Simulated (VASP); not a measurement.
Consider the following.

```
Co
1.0
    2.47200     0.00000     0.00000
   -1.23600     2.14081     0.00000
    0.00000     0.00000     4.02114
Co
2
Direct
  0.33333   0.66667   0.25000
  0.66667   0.33333   0.75000
```

Computed with LDA (Ceperley-Alder, Perdew-Zunger), VASP's LDA PAW potentials (set 64) (plane waves; VASP). Run with 400 eV cut-off, 15×15×8 Γ-centred mesh, first-order Methfessel-Paxton smearing of 0.10 eV, potentials Co.

Energy and stress use the plane-wave basis of the starting cell. The run has a spin-polarised start.

The ions, cell shape and volume are relaxed. Give the cell that the relaxation ends in.

```
Co
1.0
    2.42519     0.00000     0.00000
   -1.21260     2.10028     0.00000
    0.00000     0.00000     3.90981
Co
2
Direct
  0.33333   0.66667   0.25000
  0.66667   0.33333   0.75000
```
Space group P6_3/mmc (194), at a tolerance of 0.03 Å. The cell ends with 2.99 μB, on the sites 1.49 1.49 μB.

How do energy and volume change from the first to the last step?

The energy (σ→0) changes by -35.6 meV/atom and the volume by -6.4 %, in 10 ionic steps.

```tsv
step	E(σ→0) (eV)	max force (eV/Å)	pressure (GPa)	volume (Å³)
1	-16.1854	0.000	-15.50	21.28
2	-16.1196	0.000	27.56	18.26
3	-16.2561	0.000	-0.63	19.96
4	-16.2562	0.000	-0.05	19.92
5	-16.2562	0.000	0.29	19.89
6	-16.2565	0.000	0.28	19.89
7	-16.2565	0.000	0.20	19.89
8	-16.2565	0.000	0.32	19.89
9	-16.2565	0.000	-0.39	19.94
10	-16.2565	0.000	-0.05	19.91
```

The structure comes from a computed database's Co entry (P6_3/mmc); how it stands against other phases isn't given here. This run relaxes it. Symmetry was kept, so distortions that lower it aren't found.
